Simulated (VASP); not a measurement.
Data:

```
CELL_PARAMETERS angstrom
      0.00000     3.02400     3.02400
      3.02400     0.00000     3.02400
      3.02400     3.02400     0.00000
ATOMIC_POSITIONS crystal
  Zr 0.00000 0.00000 0.00000
  S  0.50000 0.50000 0.50000
```

All values below come from PBEsol GGA, VASP's PBE PAW potentials (set 64) (plane waves; VASP 6.6.1). Run with 400 eV cut-off, 9×9×9 Γ-centred mesh, first-order Methfessel-Paxton smearing of 0.10 eV, potentials Zr_sv S.

Energy and stress use the plane-wave basis of the starting cell.

The ions, cell shape and volume are relaxed. What does this cell relax into?

```
CELL_PARAMETERS angstrom
      0.00000     2.58329     2.58329
      2.58329     0.00000     2.58329
      2.58329     2.58329     0.00000
ATOMIC_POSITIONS crystal
  Zr 0.00000 0.00000 0.00000
  S  0.50000 0.50000 0.50000
```
Space group Fm-3m (225), at a tolerance of 0.03 Å.

How do energy and volume change from the first to the last step?

The energy (σ→0) changes by -1196.2 meV/atom and the volume by -37.7 %, in 4 ionic steps.

The structure was generated: ZrS was put into the rock salt type (Fm-3m), which need not be its known phase. This run relaxes it. Symmetry was kept, so distortions that lower it aren't found. VASP warned that the highest band is occupied, so more bands are needed.
